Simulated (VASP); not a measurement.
# SrAl2 (Fd-3m) in VASP: single point with r2SCAN

Aim: the single point of SrAl2 with r2SCAN.

All numbers are computed with VASP 6.6.1; they aren't measurements. Logs are shortened: lines on timing, memory, paths and dates and some standing lists are left out, and cuts for length are marked.

## 1. The cell of the first run

Symmetry: Fd-3m, No. 227, cubic system. Conventional cell: a = 8.318 Å, b = 8.318 Å, c = 8.318 Å, α = 90.00°, β = 90.00°, γ = 90.00°. Within 4.5 Å of Sr (site symmetry -43m) lie 12 Al at 3.45 Å and 4 Sr at 3.60 Å. Within 3.9 Å of Al (site symmetry -3m) lie 6 Al at 2.94 Å and 6 Sr at 3.45 Å.

## 2. Single point, r2SCAN

POSCAR

```
SrAl2
1.0
    0.0000000000      4.1591620000      4.1591620000
    4.1591620000      0.0000000000      4.1591620000
    4.1591620000      4.1591620000      0.0000000000
Sr Al
2 4
Direct
    0.1250000000      0.1250000000      0.1250000000
    0.8750000000      0.8750000000      0.8750000000
    0.5000000000      0.5000000000      0.5000000000
    0.0000000000      0.5000000000      0.5000000000
    0.5000000000      0.5000000000      0.0000000000
    0.5000000000      0.0000000000      0.5000000000
```

INCAR.step1

```
SYSTEM = SrAl2
  PREC = Accurate
  ENCUT = 550
  ISMEAR = -1
  SIGMA = 0.1
  LREAL = .False.
  LASPH = .True.
  NELM = 120
  NBANDS = 25
  GGA = PE
  ALGO = Normal
  EDIFF = 1E-5
  LWAVE = .True.
  LCHARG = .False.
  GGA_COMPAT = .False.
```

INCAR.step2

```
SYSTEM = SrAl2
  PREC = Accurate
  ENCUT = 550
  EDIFF = 1E-6
  ISMEAR = -1
  SIGMA = 0.1
  LREAL = .False.
  LASPH = .True.
  NELM = 120
  ALGO = Normal
  ISIF = 2
  LWAVE = .False.
  LCHARG = .False.
  METAGGA = R2SCAN
  LMIXTAU = .True.
  NBANDS = 25
  ISTART = 1
  GGA_COMPAT = .False.
```

KPOINTS

```
regular mesh
0
Gamma
  7 7 7
  0 0 0
```

Potentials or basis: VASP PAW PBE potentials, release 64 (Sr_sv, Al).

Run with:

```
$ cat potpaw_PBE.64/Sr_sv/POTCAR potpaw_PBE.64/Al/POTCAR > POTCAR
$ cp INCAR.step1 INCAR
$ mpirun -np 1 vasp_std > vasp.out
$ cp INCAR.step2 INCAR
$ mpirun -np 1 vasp_std > vasp.out
```

OUTCAR:

```text
SYSTEM = SrAl2
   PREC = Accurate
   ENCUT = 550
   EDIFF = 1E-6
   ISMEAR = -1
   LREAL = .False.
   LASPH = .True.
   NELM = 120
   ISIF = 2
   METAGGA = R2SCAN
   ISTART = 1

 ion  position               nearest neighbor table
   1  0.125  0.125  0.125-   4 3.45   6 3.45   5 3.45   3 3.45   3 3.45   3 3.45   4 3.45   4 3.45
                             5 3.45   6 3.45   5 3.45   6 3.45   2 3.60   2 3.60   2 3.60   2 3.60
   2  0.875  0.875  0.875-   4 3.45   6 3.45   3 3.45   3 3.45   5 3.45   3 3.45   6 3.45   4 3.45
                             6 3.45   5 3.45   4 3.45   5 3.45   1 3.60   1 3.60   1 3.60   1 3.60
   3  0.500  0.500  0.500-   4 2.94   5 2.94   6 2.94   5 2.94   6 2.94   4 2.94   2 3.45   1 3.45
                             2 3.45   1 3.45   2 3.45   1 3.45
   4  0.000  0.500  0.500-   3 2.94   5 2.94   6 2.94   3 2.94   5 2.94   6 2.94   1 3.45   2 3.45
                             1 3.45   2 3.45   1 3.45   2 3.45
   5  0.500  0.500  0.000-   3 2.94   3 2.94   4 2.94   6 2.94   6 2.94   4 2.94   1 3.45   2 3.45
                             2 3.45   1 3.45   2 3.45   1 3.45
   6  0.500  0.000  0.500-   3 2.94   5 2.94   3 2.94   4 2.94   5 2.94   4 2.94   1 3.45   2 3.45
                             2 3.45   1 3.45   2 3.45   1 3.45

  LATTYP: Found a face centered cubic cell.
 ALAT       =     8.3183240000

  Lattice vectors:

 A1 = (   0.0000000000,   4.1591620000,   4.1591620000)
 A2 = (   4.1591620000,   0.0000000000,   4.1591620000)
 A3 = (   4.1591620000,   4.1591620000,   0.0000000000)

Analysis of symmetry for initial positions (statically):
=====================================================================
 Subroutine PRICEL returns:
 Original cell was already a primitive cell.

 Routine SETGRP: Setting up the symmetry group for a
 face centered cubic supercell.

 Subroutine GETGRP returns: Found 48 space group operations
 (whereof 12 operations were pure point group operations)
 out of a pool of 48 trial point group operations.

The static configuration has the point symmetry D_3d.
 The point group associated with its full space group is O_h .

Analysis of symmetry for dynamics (positions and initial velocities):
=====================================================================
 Subroutine PRICEL returns:
 Original cell was already a primitive cell.

 Routine SETGRP: Setting up the symmetry group for a
 face centered cubic supercell.

 Subroutine GETGRP returns: Found 48 space group operations
 (whereof 12 operations were pure point group operations)
 out of a pool of 48 trial point group operations.

The dynamic configuration has the point symmetry D_3d.
 The point group associated with its full space group is O_h .

 Subroutine INISYM returns: Found 48 space group operations
 (whereof 12 operations are pure point group operations),
 and found     1 'primitive' translations

----------------------------------------------------------------------------------------

                                     Primitive cell

  volume of cell :     143.8956

  direct lattice vectors                    reciprocal lattice vectors
     0.000000000  4.159162000  4.159162000    -0.120216524  0.120216524  0.120216524
     4.159162000  0.000000000  4.159162000     0.120216524 -0.120216524  0.120216524
     4.159162000  4.159162000  0.000000000     0.120216524  0.120216524 -0.120216524

  length of vectors
     5.881943309  5.881943309  5.881943309     0.208221128  0.208221128  0.208221128

  position of ions in fractional coordinates (direct lattice)
     0.125000000  0.125000000  0.125000000
     0.875000000  0.875000000  0.875000000
     0.500000000  0.500000000  0.500000000
     0.000000000  0.500000000  0.500000000
     0.500000000  0.500000000  0.000000000
     0.500000000  0.000000000  0.500000000

  ion indices of the primitive-cell ions
   primitive index   ion index
                 1           1
                 2           2
                 3           3
                 4           4
                 5           5
                 6           6

----------------------------------------------------------------------------------------

 KPOINTS: regular mesh

Automatic generation of k-mesh.
 Grid dimensions read from file:
 generate k-points for:    7    7    7

 Generating k-lattice:

  Cartesian coordinates                     Fractional coordinates (reciprocal lattice)
    -0.017173789  0.017173789  0.017173789     0.142857143  0.000000000  0.000000000
     0.017173789 -0.017173789  0.017173789     0.000000000  0.142857143  0.000000000
     0.017173789  0.017173789 -0.017173789     0.000000000  0.000000000  0.142857143

  Length of vectors
     0.029745875  0.029745875  0.029745875

  Shift w.r.t. Gamma in fractional coordinates (k-lattice)
     0.000000000  0.000000000  0.000000000

 Subroutine IBZKPT returns following result:
 ===========================================

 Found     20 irreducible k-points:

 Following reciprocal coordinates:
            Coordinates               Weight
  0.000000  0.000000  0.000000      1.000000
  0.142857  0.000000  0.000000      8.000000
  0.285714  0.000000  0.000000      8.000000
  0.428571  0.000000  0.000000      8.000000
  0.142857  0.142857  0.000000      6.000000
  0.285714  0.142857  0.000000     24.000000
[... 12 lines left out ...]
 -0.428571  0.428571  0.142857     24.000000
 -0.285714  0.428571  0.142857     24.000000
   k-points           NKPTS =     20   k-points in BZ     NKDIM =     20   number of bands    NBANDS=     25
   number of dos      NEDOS =    301   number of ions     NIONS =      6
   total plane-waves  NPLWV = 110592
   dimension x,y,z NGX =    48 NGY =   48 NGZ =   48
   dimension x,y,z NGXF=    96 NGYF=   96 NGZF=   96
   ions per type =               2   4
   NGX,Y,Z   is equivalent  to a cutoff of  13.57, 13.57, 13.57 a.u.
   NGXF,Y,Z  is equivalent  to a cutoff of  27.13, 27.13, 27.13 a.u.
 SYSTEM =  SrAl2
   PREC   = accura    normal or accurate (medium, high low for compatibility)
   ISTART =      1    job   : 0-new  1-cont  2-samecut
   ICHARG =      0    charge: 1-file 2-atom 10-const
   ISPIN  =      1    spin polarized calculation?
   LNONCOLLINEAR =      F non collinear calculations
   LSORBIT =      F    spin-orbit coupling
   LASPH  =      T    aspherical Exc in radial PAW
   ENCUT  =  550.0 eV  40.42 Ry    6.36 a.u.  11.25 11.25 11.25*2*pi/ulx,y,z
   NELM   =    120;   NELMIN=  2; NELMDL=  0     # of ELM steps
   EDIFF  = 0.1E-05   stopping-criterion for ELM
   LREAL  =      F    real-space projection
   EDIFFG = 0.1E-04   stopping-criterion for IOM
   NSW    =      0    number of steps for IOM
   IBRION =     -1    ionic relax: 0-MD 1-quasi-New 2-CG
   NFREE  =      0    steps in history (QN), initial steepest desc. (CG)
   ISIF   =      2    stress and relaxation
   ISYM   =      2    0-nonsym 1-usesym 2-fastsym
   POTIM  = 0.5000    time-step for ionic-motion
   TEBEG  =    0.0;   TEEND  =   0.0 temperature during run
   PSTRESS=    0.0 pullay stress
   NELECT =      32.0000    total number of electrons
   NUPDOWN=      -1.0000    fix difference up-down
   EMIN   =  10.00;   EMAX   =-10.00  energy-range for DOS
   EFERMI =   0.00;   METHOD = LEGACY
   ISMEAR =    -1;   SIGMA  =   0.10  broadening in eV -4-tet -1-fermi 0-gaus
   EFERMI_NEDOS =   21; number of points for ismear=-14 and -15
   IALGO  =     38    algorithm
   IMIX   =      4    mixing-type and parameters
     AMIX     =   0.40;   BMIX     =  1.00
     AMIX_MAG =   1.60;   BMIX_MAG =  1.00
  volume/ion in A,a.u.               =      23.98       161.84
  Fermi-wavevector in a.u.,A,eV,Ry     =   0.991842  1.874309 13.384728  0.983750
  Thomas-Fermi vector in A             =   2.123611
   LORBIT       =      0    0 simple, 1 ext, 2 COOP (PROOUT), +10 PAW based schemes
   METAGGA = R2SCAN    functional components
   LHFCALC =     F    Hartree Fock is set to
   AEXX    =    0.0000 exact exchange contribution
   IVDW    =     0    specifies the selected vdW correction
   LEPSILON=     F    determine dielectric tensor
   LRPA    =     F    only Hartree local field effects (RPA)
 non-spin polarized calculation
  energy-cutoff  :      550.00
  volume of cell :      143.90
 maximum number of plane-waves:      4279
 NGX is ok and might be reduce to    48
   NGX = 23   NGY = 23   NGZ = 23

 number of electron      32.0000000 magnetization

 Free energy of the ion-electron system (eV)
  ---------------------------------------------------
  ext. energy  EPLUGINS =         0.00000000
  ---------------------------------------------------
  free energy    TOTEN  =       -58.87610293 eV

  energy without entropy =      -58.78128918  energy(sigma->0) =      -58.82869606

 E-fermi :   4.7788     XC(G=0):  -9.8906

 val. band max:        4.7524315932   @ k =  -0.1429   0.1429   0.0000
 cond. band min:       4.8802035092   @ k =   0.2857   0.2857   0.0000
 fundamental gap:      0.1277719160
 Fermi energy:         4.7788319970

 k-point     1 :       0.0000    0.0000    0.0000
  band No.  band energies     occupation
      1     -31.9489      2.00000
      2     -31.8635      2.00000
      3     -13.5162      2.00000
      4     -13.5162      2.00000
      5     -13.5162      2.00000
      6     -13.2669      2.00000
[... 17 lines left out ...]
     24      10.1336      0.00000
     25      10.1346      0.00000

 k-point     2 :       0.1429    0.0000    0.0000
  band No.  band energies     occupation
      1     -31.9457      2.00000
      2     -31.8666      2.00000
      3     -13.5245      2.00000
      4     -13.5245      2.00000
      5     -13.5213      2.00000
      6     -13.2669      2.00000
[... 17 lines left out ...]
     24       9.4217      0.00000
     25      10.2326      0.00000
[... 474 lines left out ...]
     24       8.7165      0.00000
     25       9.1726      0.00000

 k-point    20 :      -0.2857    0.4286    0.1429
  band No.  band energies     occupation
      1     -31.9121      2.00000
      2     -31.9003      2.00000
      3     -13.6081      2.00000
      4     -13.5899      2.00000
      5     -13.4298      2.00000
      6     -13.3687      2.00000
[... 17 lines left out ...]
     24       8.8695      0.00000
     25       9.2212      0.00000

------------------------ aborting loop because EDIFF is reached ----------------------------------------

  FORCE on cell =-STRESS in cart. coord.  units (eV):
  Direction    XX          YY          ZZ          XY          YZ          ZX
  --------------------------------------------------------------------------------------
  -------------------------------------------------------------------------------------
  Total       -0.8915448     -0.8915448     -0.8915448     -0.0000000     -0.0000000     -0.0000000
  in kB       -9.9267306     -9.9267306     -9.9267306     -0.0000000     -0.0000000     -0.0000000
  external PRESSURE =      -9.9267306 kB  Pullay stress =       0.0000000 kB

 VOLUME and BASIS-vectors are now :
 -----------------------------------------------------------------------------
  energy-cutoff  :      550.00
  volume of cell :      143.90
      direct lattice vectors                 reciprocal lattice vectors
     0.000000000  4.159162000  4.159162000    -0.120216524  0.120216524  0.120216524
     4.159162000  0.000000000  4.159162000     0.120216524 -0.120216524  0.120216524
     4.159162000  4.159162000  0.000000000     0.120216524  0.120216524 -0.120216524

 POSITION                                       TOTAL-FORCE (eV/Angst)
 -----------------------------------------------------------------------------------
      1.03979      1.03979      1.03979         0.000000      0.000000      0.000000
      7.27853      7.27853      7.27853        -0.000000     -0.000000     -0.000000
      4.15916      4.15916      4.15916         0.000000     -0.000000     -0.000000
      4.15916      2.07958      2.07958         0.000000     -0.000000     -0.000000
      2.07958      2.07958      4.15916         0.000000     -0.000000     -0.000000
      2.07958      4.15916      2.07958         0.000000     -0.000000     -0.000000
 -----------------------------------------------------------------------------------
    total drift:                                0.000000      0.000000      0.000000

  FREE ENERGIE OF THE ION-ELECTRON SYSTEM (eV)
  ---------------------------------------------------
  free  energy   TOTEN  =       -58.8761029322 eV

  energy  without entropy=      -58.7812891801  energy(sigma->0) =      -58.82869606
```

It took 7.3 min on 1 thread of Intel Xeon 8259CL, shared host; peak memory 0.39 GiB.

What came out:

```
Free energy            : -58.8761 eV
Pressure               : -1.0 GPa
Band gap on the k mesh : zero (bands 16 and 17 overlap by 2.25 eV)
```

Levels at points of the mesh, in eV from the Fermi level:
```csv
k point,band 14,band 15,band 16,band 17,band 18,band 19
"(0.00, 0.00, 0.00)",-1.97,-1.97,-1.97,-1.38,-1.38,1.52
```

Caveat: the PAW data sets were made with another functional, which shifts forces and pressure a little.
